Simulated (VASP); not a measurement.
VASP runs on SrCl₂ (fluorite) share one base input (PBE GGA, plane waves, VASP's PBE PAW potentials (set 64)) and change the settings named in each case.

### INCAR
```
# general
SYSTEM   =  SrCl2
PREC     =  Accurate
ENCUT    =  400   # plane-wave cut-off (eV)
LREAL    =  .False.   # projection in real space or not
LASPH    =  .True.

# electronic loop
EDIFF    =  1E-6
NELM     =  100
ALGO     =  Normal   # blocked Davidson
LMAXMIX  =  4

# smearing
ISMEAR   =  0   # Gaussian
SIGMA    =  0.05   # width (eV)

# functional
GGA      =  PE   # PBE

# ions
ISIF     =  2   # forces and stress, cell fixed

# output
LWAVE    =  .False.
LCHARG   =  .False.
```

KPOINTS:
```
Automatic mesh
0
Gamma
5 5 5
0 0 0
```

### POSCAR
```
SrCl2
3.5011510
  0.0000000000   0.9846539038   1.0000000000
  0.9920906011   0.0000000000   1.0000000000
  0.9920906011   0.9846539038   0.0000000000
Sr Cl
1 2
Direct
  0.0000000000   0.0000000000   0.0000000000
  0.2500000000   0.2500000000   0.2500000000
  0.7416400000   0.7583600000   0.7583600000
```

POTCAR, in this order: Sr_sv Cl (PBE.64 set). Program: vasp_std.

```json
[
 {"change": "base run", "E(σ→0) (eV/atom)": "-4.2547", "irreducible k-points": "39"},
 {"change": "KPOINTS 2×2×2 Monkhorst-Pack mesh", "E(σ→0) (eV/atom)": "-4.2591", "irreducible k-points": "8"},
 {"change": "KPOINTS 3×3×3 Monkhorst-Pack mesh", "E(σ→0) (eV/atom)": "-4.2544", "irreducible k-points": "10"},
 {"change": "KPOINTS 5×5×5 Monkhorst-Pack mesh", "E(σ→0) (eV/atom)": "-4.2547", "irreducible k-points": "39"},
 {"change": "KPOINTS 7×7×7 Monkhorst-Pack mesh", "E(σ→0) (eV/atom)": "-4.2547", "irreducible k-points": "100"}
]
```

Left out are runs that ran out of time, are held back, or changed the cell or the kind of run, fixed moments of cells without a moment, rows past the twelfth, gaps on odd meshes, pressures of charged cells and columns that move by less than the noise.

The compound is SrCl2 in the fluorite structure. The cell was not relaxed at this level, it is distorted from the ideal structure.
